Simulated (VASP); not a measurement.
A 63-atom supercell of GaP (zinc blende) holds Ga vacancy in charge state -2. It is relaxed twice, with the total moment held at 1 and at 3 μB. Calculation: PBE GGA, VASP's PBE PAW potentials (set 64) (plane waves; VASP). Settings: PREC = Normal, LREAL = Auto, ISYM = 0, NELECT = 255.0, EDIFF = 1E-5, 400 eV cut-off, 1×1×1 Γ-centred mesh, Gaussian smearing of 0.050 eV, potentials Ga P.

The cell is charged, with a uniform compensating background. The supercell is sampled at Γ alone, which is coarse: total energies, pressure and levels can be off, energies of defects by several tenths of an eV.

Q: Which spin state lies lower, and by how much?

A: The state with 1 μB lies lower, by 1.16 eV. The vacancy's own levels can't hold 3 μB in this charge state: one electron has to go into the conduction band, spread over the cell. The difference is thus mostly the cost of that excitation, not a splitting between two spin states of the vacancy's own levels.

The cell is a supercell with a defect, built from GaP (zinc blende).
